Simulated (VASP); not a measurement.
A cell of ZrN (rock salt) near equilibrium:

```yaml
crystal:
  lattice:
    - [0.00000, 2.29784, 2.29784]
    - [2.29784, 0.00000, 2.29784]
    - [2.29784, 2.29784, 0.00000]
  atoms:
    - { symbol: Zr, position: [0.00000, 0.00000, 0.00000] }
    - { symbol: N, position: [0.50000, 0.50000, 0.50000] }
```

Computed with PBE GGA, VASP's PBE PAW potentials (set 64) (plane waves; VASP).

```json
[
 {"run": "as it is", "ΔE (meV/atom)": "0.0", "σxx": "-0.09", "σyy": "-0.09", "σzz": "-0.09", "largest shear component, with its sign (GPa)": "0.00"},
 {"run": "after one change", "ΔE (meV/atom)": "7.9", "σxx": "-7.08", "σyy": "-7.08", "σzz": "-7.08", "largest shear component, with its sign (GPa)": "0.00"}
]
```
Stress is in GPa, positive when the cell is compressed.

**Question.** Which change was made?
A. uniaxial strain of -2.0 % along x
B. uniaxial strain of +4.0 % along z
C. uniaxial strain of +0.5 % along x
D. isotropic strain of +1.0 %

**Answer.** D, isotropic strain of +1.0 %

The compound is ZrN in the rock salt structure. The electron count is odd and the run is not spin-polarised, which forces a metal.
